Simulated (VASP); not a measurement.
Here is the system:

```xyz
4
Lattice="3.8121 0.0000 0.0000 0.0000 3.8121 0.0000 0.0000 0.0000 4.7322" Properties=species:S:1:pos:R:3 pbc="T T T"
Sn     1.9061     0.0000     3.5798
Sn     0.0000     1.9061     1.1524
O      1.9061     1.9061     0.0000
O      0.0000     0.0000     0.0000
```

Level of theory: PBEsol GGA, VASP's PBE PAW potentials (set 64) (plane waves; VASP). Run with 600 eV cut-off, 8×8×6 Γ-centred mesh, Gaussian smearing of 0.050 eV, potentials Sn_d O.

Without a dispersion term in the relaxation, distances and binding between the weakly bound layers, chains or molecules are unreliable, and so is what depends on them.

Each row applies one change to this cell, which was relaxed at other settings and keeps the small stress of the first row; at a fixed cut-off the stress holds a Pulay part, so it need not integrate to ΔE exactly. Stress is in GPa, positive when the cell is compressed.

```tsv
change	ΔE (meV/atom)	σxx	σyy	σzz	largest shear component, with its sign (GPa)	largest force (eV/Å)
none	0.0	-0.33	-0.33	0.05	0.00	0.040
biaxial strain of +0.5 % in the xy plane with the ions relaxed	0.7	-1.32	-1.32	-0.26	0.00	0.001
biaxial strain of -0.5 % in the xy plane with the ions relaxed	0.3	0.56	0.56	0.05	0.00	0.000
biaxial strain of +1.0 % in the xy plane with the ions relaxed	2.3	-2.08	-2.08	-0.34	0.00	0.000
biaxial strain of -1.0 % in the xy plane with the ions relaxed	1.6	1.60	1.60	0.24	0.00	0.000
biaxial strain of +1.5 % in the xy plane with the ions relaxed	4.8	-2.89	-2.89	-0.46	0.00	0.001
biaxial strain of -1.5 % in the xy plane with the ions relaxed	4.1	2.66	2.66	0.42	0.00	0.000
biaxial strain of +2.0 % in the xy plane with the ions relaxed	8.2	-3.69	-3.69	-0.59	0.00	0.001
biaxial strain of -2.0 % in the xy plane with the ions relaxed	7.6	3.56	3.56	0.52	0.00	0.001
biaxial strain of +2.5 % in the xy plane with the ions relaxed	12.4	-4.45	-4.45	-0.71	0.00	0.002
biaxial strain of -2.5 % in the xy plane with the ions relaxed	12.1	4.60	4.60	0.66	0.00	0.000
biaxial strain of +3.0 % in the xy plane with the ions relaxed	17.5	-5.14	-5.14	-0.80	0.00	0.002
biaxial strain of -3.0 % in the xy plane with the ions relaxed	17.7	5.79	5.79	0.84	0.00	0.001
```

Failed runs are left out, and for metals the shear rows, which the mesh's noise covers.

The compound is SnO in the litharge structure.
